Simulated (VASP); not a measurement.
# Si5I in VASP: work function with PBE

Aim: the work function of Si5I with PBE.

Program: VASP 6.6.1. These are calculated values, not measurements. Logs are shortened: lines on timing, memory, paths and dates and some standing lists are left out, and cuts for length are marked.

## Step 1: The slab as given

The cell holds a slab with vacuum, 12 atoms: a = 3.867 Å, b = 3.867 Å, c = 32.339 Å, α = 90.00°, β = 90.00°, γ = 120.00°.

The cell was built by a generator and needn't be a form met in nature.

## Step 2: Work function, PBE

File INCAR:

```
SYSTEM = Si5I
PREC = Accurate
ENCUT = 520
EDIFF = 1E-7
ISMEAR = 0
SIGMA = 0.03
LREAL = .FALSE.
LASPH = .TRUE.
NELM = 60
ALGO = Normal
ISIF = 2
LWAVE = .FALSE.
LCHARG = .TRUE.
LDIPOL = .TRUE.
IDIPOL = 3
DIPOL = 0.5 0.5 0.500
GGA = PE
LVHAR = .TRUE.
LVACPOTAV = .TRUE.
KPAR = 4
```

File KPOINTS:

```
Automatic mesh
0
G
  8 8 1
  0 0 0
```

File POSCAR:

```
Si5I
1.0
    3.8668983000      0.0000000000      0.0000000000
   -1.9334491000      3.3488322000      0.0000000000
    0.0000000000      0.0000000000     32.3385258000
Si I
10 2
Direct
    0.0000000000      0.0000000000      0.2925303400
    0.6666670000      0.3333330000      0.3169387200
    0.6666670000      0.3333330000      0.3901638500
    0.3333330000      0.6666670000      0.4145722300
    0.3333330000      0.6666670000      0.4877973700
    0.0000000000      0.0000000000      0.5122057400
    0.0000000000      0.0000000000      0.5854277700
    0.6666670000      0.3333330000      0.6098361500
    0.6666670000      0.3333330000      0.6830612800
    0.3333330000      0.6666670000      0.7074696600
    0.3333330000      0.6666670000      0.7835399200
    0.0000000000      0.0000000000      0.2164600800
```

Potentials or basis: VASP PAW PBE potentials, release 64 (Si, I).

The run is started by

```console
> cat potpaw_PBE.64/Si/POTCAR potpaw_PBE.64/I/POTCAR > POTCAR
> mpirun -np 4 vasp_std > vasp.out
```

OUTCAR:

```text
SYSTEM = Si5I
   PREC = Accurate
   ENCUT = 520
   EDIFF = 1E-7
   ISMEAR = 0
   LREAL = .FALSE.
   LASPH = .TRUE.
   NELM = 60
   ISIF = 2
   GGA = PE

 ion  position               nearest neighbor table
   1  0.000  0.000  0.293-   2 2.37   2 2.37   2 2.37  12 2.46
   2  0.667  0.333  0.317-   1 2.37   1 2.37   1 2.37   3 2.37
   3  0.667  0.333  0.390-   4 2.37   4 2.37   4 2.37   2 2.37
   4  0.333  0.667  0.415-   3 2.37   3 2.37   3 2.37   5 2.37
   5  0.333  0.667  0.488-   6 2.37   6 2.37   6 2.37   4 2.37
   6  0.000  0.000  0.512-   7 2.37   5 2.37   5 2.37   5 2.37
   7  0.000  0.000  0.585-   6 2.37   8 2.37   8 2.37   8 2.37
   8  0.667  0.333  0.610-   7 2.37   7 2.37   7 2.37   9 2.37
   9  0.667  0.333  0.683-  10 2.37  10 2.37  10 2.37   8 2.37
  10  0.333  0.667  0.707-   9 2.37   9 2.37   9 2.37  11 2.46
  11  0.333  0.667  0.784-  10 2.46
  12  0.000  0.000  0.216-   1 2.46

  LATTYP: Found a hexagonal cell.
 ALAT       =     3.8668983000
 C/A-ratio  =     8.3629108632

  Lattice vectors:

 A1 = (   3.8668983000,   0.0000000000,   0.0000000000)
 A2 = (  -1.9334491000,   3.3488322000,   0.0000000000)
 A3 = (   0.0000000000,   0.0000000000,  32.3385258000)

Analysis of symmetry for initial positions (statically):
=====================================================================
 Subroutine PRICEL returns:
 Original cell was already a primitive cell.

 Routine SETGRP: Setting up the symmetry group for a
 hexagonal supercell.

 Subroutine GETGRP returns: Found 12 space group operations
 (whereof  6 operations were pure point group operations)
 out of a pool of 24 trial point group operations.

The static configuration has the point symmetry C_3v.
 The point group associated with its full space group is D_3d.

Analysis of symmetry for dynamics (positions and initial velocities):
=====================================================================
 Subroutine PRICEL returns:
 Original cell was already a primitive cell.

 Routine SETGRP: Setting up the symmetry group for a
 hexagonal supercell.

 Subroutine GETGRP returns: Found 12 space group operations
 (whereof  6 operations were pure point group operations)
 out of a pool of 24 trial point group operations.

The dynamic configuration has the point symmetry C_3v.
 The point group associated with its full space group is D_3d.

 Subroutine INISYM returns: Found 12 space group operations
 (whereof  6 operations are pure point group operations),
 and found     1 'primitive' translations

----------------------------------------------------------------------------------------

                                     Primitive cell

  volume of cell :     418.7708

  direct lattice vectors                    reciprocal lattice vectors
     3.866898300  0.000000000  0.000000000     0.258605198  0.149305775  0.000000000
    -1.933449100  3.348832200  0.000000000     0.000000000  0.298611558  0.000000000
     0.000000000  0.000000000 32.338525800     0.000000000  0.000000000  0.030922869

  length of vectors
     3.866898300  3.866898308 32.338525800     0.298611558  0.298611558  0.030922869

  position of ions in fractional coordinates (direct lattice)
     0.000000000  0.000000000  0.292530340
     0.666667000  0.333333000  0.316938720
     0.666667000  0.333333000  0.390163850
     0.333333000  0.666667000  0.414572230
     0.333333000  0.666667000  0.487797370
     0.000000000  0.000000000  0.512205740
     0.000000000  0.000000000  0.585427770
     0.666667000  0.333333000  0.609836150
     0.666667000  0.333333000  0.683061280
     0.333333000  0.666667000  0.707469660
     0.333333000  0.666667000  0.783539920
     0.000000000  0.000000000  0.216460080

  ion indices of the primitive-cell ions
   primitive index   ion index
                 1           1
                 2           2
                 3           3
                 4           4
                 5           5
                 6           6
                 7           7
                 8           8
                 9           9
                10          10
                11          11
                12          12

----------------------------------------------------------------------------------------

 KPOINTS: Automatic mesh

Automatic generation of k-mesh.
 Grid dimensions read from file:
 generate k-points for:    8    8    1

 Generating k-lattice:

  Cartesian coordinates                     Fractional coordinates (reciprocal lattice)
     0.032325650  0.018663222  0.000000000     0.125000000  0.000000000  0.000000000
     0.000000000  0.037326445  0.000000000     0.000000000  0.125000000  0.000000000
     0.000000000  0.000000000  0.030922869     0.000000000  0.000000000  1.000000000

  Length of vectors
     0.037326445  0.037326445  0.030922869

  Shift w.r.t. Gamma in fractional coordinates (k-lattice)
     0.000000000  0.000000000  0.000000000

 Subroutine IBZKPT returns following result:
 ===========================================

 Found     10 irreducible k-points:

 Following reciprocal coordinates:
            Coordinates               Weight
  0.000000  0.000000  0.000000      1.000000
  0.125000 -0.000000  0.000000      6.000000
  0.250000 -0.000000  0.000000      6.000000
  0.375000  0.000000  0.000000      6.000000
  0.500000 -0.000000  0.000000      3.000000
  0.125000  0.125000  0.000000      6.000000
  0.250000  0.125000  0.000000     12.000000
  0.375000  0.125000  0.000000     12.000000
  0.250000  0.250000  0.000000      6.000000
  0.375000  0.250000  0.000000      6.000000
   k-points           NKPTS =     10   k-points in BZ     NKDIM =     10   number of bands    NBANDS=     34
   number of dos      NEDOS =    301   number of ions     NIONS =     12
   total plane-waves  NPLWV = 225000
   dimension x,y,z NGX =    30 NGY =   30 NGZ =  250
   dimension x,y,z NGXF=    60 NGYF=   60 NGZF=  500
   ions per type =              10   2
   NGX,Y,Z   is equivalent  to a cutoff of  12.90, 12.90, 12.85 a.u.
   NGXF,Y,Z  is equivalent  to a cutoff of  25.80, 25.80, 25.70 a.u.
 SYSTEM =  Si5I
   PREC   = accura    normal or accurate (medium, high low for compatibility)
   ISTART =      0    job   : 0-new  1-cont  2-samecut
   ICHARG =      2    charge: 1-file 2-atom 10-const
   ISPIN  =      1    spin polarized calculation?
   LNONCOLLINEAR =      F non collinear calculations
   LSORBIT =      F    spin-orbit coupling
   LASPH  =      T    aspherical Exc in radial PAW
   ENCUT  =  520.0 eV  38.22 Ry    6.18 a.u.   7.19  7.19 60.13*2*pi/ulx,y,z
   NELM   =     60;   NELMIN=  2; NELMDL= -5     # of ELM steps
   EDIFF  = 0.1E-06   stopping-criterion for ELM
   LREAL  =      F    real-space projection
   EDIFFG = 0.1E-05   stopping-criterion for IOM
   NSW    =      0    number of steps for IOM
   IBRION =     -1    ionic relax: 0-MD 1-quasi-New 2-CG
   NFREE  =      0    steps in history (QN), initial steepest desc. (CG)
   ISIF   =      2    stress and relaxation
   ISYM   =      2    0-nonsym 1-usesym 2-fastsym
   POTIM  = 0.5000    time-step for ionic-motion
   TEBEG  =    0.0;   TEEND  =   0.0 temperature during run
   PSTRESS=    0.0 pullay stress
   NELECT =      54.0000    total number of electrons
   NUPDOWN=      -1.0000    fix difference up-down
   EMIN   =  10.00;   EMAX   =-10.00  energy-range for DOS
   EFERMI =   0.00;   METHOD = LEGACY
   ISMEAR =     0;   SIGMA  =   0.03  broadening in eV -4-tet -1-fermi 0-gaus
   EFERMI_NEDOS =   21; number of points for ismear=-14 and -15
   IALGO  =     38    algorithm
   IMIX   =      4    mixing-type and parameters
     AMIX     =   0.40;   BMIX     =  1.00
     AMIX_MAG =   1.60;   BMIX_MAG =  1.00
  volume/ion in A,a.u.               =      34.90       235.50
  Fermi-wavevector in a.u.,A,eV,Ry     =   0.827080  1.562954  9.307210  0.684061
  Thomas-Fermi vector in A             =   1.939222
   LORBIT       =      0    0 simple, 1 ext, 2 COOP (PROOUT), +10 PAW based schemes
   GGA     = PE    functional components
   LHFCALC =     F    Hartree Fock is set to
   AEXX    =    0.0000 exact exchange contribution
   IVDW    =     0    specifies the selected vdW correction
   LEPSILON=     F    determine dielectric tensor
   LRPA    =     F    only Hartree local field effects (RPA)
 non-spin polarized calculation
 Gauss-broadening in eV      SIGMA  =   0.03
  energy-cutoff  :      520.00
  volume of cell :      418.77
 maximum number of plane-waves:     11337
 NGX is ok and might be reduce to    30
   NGX = 15   NGY = 15   NGZ =121

 number of electron      54.0000001 magnetization

 dipolmoment           0.000000      0.000000     -0.000424 electrons x Angstroem

 Free energy of the ion-electron system (eV)
  ---------------------------------------------------
  ext. energy  EPLUGINS =         0.00000000
  ---------------------------------------------------
  free energy    TOTEN  =       -57.61305956 eV

  energy without entropy =      -57.61305956  energy(sigma->0) =      -57.61305956

 E-fermi :   2.3794     XC(G=0):  -6.3795

 val. band max:        2.2108490230   @ k =   0.0000   0.0000   0.0000
 cond. band min:       2.6001845175   @ k =   0.5000  -0.0000   0.0000
 fundamental gap:      0.3893354944
 Fermi energy:         2.3794394389

 k-point     1 :       0.0000    0.0000    0.0000
  band No.  band energies     occupation
      1     -11.1796      2.00000
      2     -11.1737      2.00000
      3      -9.9203      2.00000
      4      -9.5405      2.00000
      5      -8.9852      2.00000
      6      -8.3775      2.00000
[... 26 lines left out ...]
     33       4.5370      0.00000
     34       4.5378      0.00000

 k-point     2 :       0.1250   -0.0000    0.0000
  band No.  band energies     occupation
      1     -11.0849      2.00000
      2     -11.0790      2.00000
      3      -9.7442      2.00000
      4      -9.3692      2.00000
      5      -8.8178      2.00000
      6      -8.2106      2.00000
[... 26 lines left out ...]
     33       4.6091      0.00000
     34       4.7633      0.00000

 k-point     3 :       0.2500   -0.0000    0.0000
  band No.  band energies     occupation
      1     -10.8398      2.00000
      2     -10.8339      2.00000
      3      -9.2266      2.00000
      4      -8.8668      2.00000
      5      -8.3299      2.00000
      6      -7.7254      2.00000
[... 26 lines left out ...]
     33       4.4441      0.00000
     34       4.8365      0.00000
[... 186 lines left out ...]
 k-point     9 :       0.2500    0.2500    0.0000
  band No.  band energies     occupation
      1     -10.4486      2.00000
      2     -10.4427      2.00000
      3      -7.9487      2.00000
      4      -7.6496      2.00000
      5      -7.1937      2.00000
      6      -6.6455      2.00000
[... 26 lines left out ...]
     33       5.2178      0.00000
     34       5.9067      0.00000

 k-point    10 :       0.3750    0.2500    0.0000
  band No.  band energies     occupation
      1     -10.3602      2.00000
      2     -10.3542      2.00000
      3      -7.2070      2.00000
      4      -7.0763      2.00000
      5      -6.8557      2.00000
      6      -6.5813      2.00000
[... 26 lines left out ...]
     33       5.0697      0.00000
     34       5.5491      0.00000

------------------------ aborting loop because EDIFF is reached ----------------------------------------

  FORCE on cell =-STRESS in cart. coord.  units (eV):
  Direction    XX          YY          ZZ          XY          YZ          ZX
  --------------------------------------------------------------------------------------
  -------------------------------------------------------------------------------------
  Total        3.4877540      3.4877540     -0.2211645      0.0000001      0.0000000     -0.0000000
  in kB       13.3438167     13.3438170     -0.8461545      0.0000002      0.0000000     -0.0000000
  external PRESSURE =       8.6138264 kB  Pullay stress =       0.0000000 kB

 VOLUME and BASIS-vectors are now :
 -----------------------------------------------------------------------------
  energy-cutoff  :      520.00
  volume of cell :      418.77
      direct lattice vectors                 reciprocal lattice vectors
     3.866898300  0.000000000  0.000000000     0.258605198  0.149305775  0.000000000
    -1.933449100  3.348832200  0.000000000     0.000000000  0.298611558  0.000000000
     0.000000000  0.000000000 32.338525800     0.000000000  0.000000000  0.030922869

 POSITION                                       TOTAL-FORCE (eV/Angst)
 -----------------------------------------------------------------------------------
      0.00000      0.00000      9.46000         0.000000      0.000000      0.168622
      1.93345      1.11628     10.24933         0.000000     -0.000000     -0.147594
      1.93345      1.11628     12.61732        -0.000000      0.000000     -0.000848
     -0.00000      2.23256     13.40665        -0.000000      0.000000      0.002367
     -0.00000      2.23256     15.77465        -0.000000      0.000000      0.003833
      0.00000      0.00000     16.56398        -0.000000     -0.000000     -0.003833
      0.00000      0.00000     18.93187         0.000000     -0.000000     -0.002367
      1.93345      1.11628     19.72120         0.000000     -0.000000      0.000848
      1.93345      1.11628     22.08919        -0.000000      0.000000      0.147594
     -0.00000      2.23256     22.87853        -0.000000     -0.000000     -0.168622
     -0.00000      2.23256     25.33853        -0.000000      0.000000      0.017999
      0.00000      0.00000      7.00000         0.000000     -0.000000     -0.017999
 -----------------------------------------------------------------------------------
    total drift:                                0.000970     -0.000560     -0.020535

  FREE ENERGIE OF THE ION-ELECTRON SYSTEM (eV)
  ---------------------------------------------------
  free  energy   TOTEN  =       -57.6130595624 eV

  energy  without entropy=      -57.6130595624  energy(sigma->0) =      -57.61305956

 vacuum level on the upper side and lower side of the slab         6.688         6.694
```

Run time: 2 min. Hardware: 4 MPI ranks of Intel Xeon Platinum 8488C (Sapphire Rapids), shared host; peak memory 0.54 GiB.

Results:

```yaml
Free_energy: -57.6131 eV
Largest_force: 0.169 eV/Å
Band_gap_on_the_k_mesh: 0.39 eV, indirect (least direct gap 1.07 eV)
Ionisation_potential_of_the_upper_face: 4.48 eV
```

Forces on the atoms (eV/Å):
```
Si   0.000  0.000  0.169
Si   0.000  0.000 -0.148
Si   0.000  0.000 -0.001
Si   0.000  0.000  0.002
Si   0.000  0.000  0.004
Si   0.000  0.000 -0.004
Si   0.000  0.000 -0.002
Si   0.000  0.000  0.001
Si   0.000  0.000  0.148
Si   0.000  0.000 -0.169
I    0.000  0.000  0.018
I    0.000  0.000 -0.018
```

Caveat: spin-orbit coupling is left out, which moves the levels of the heavy elements.
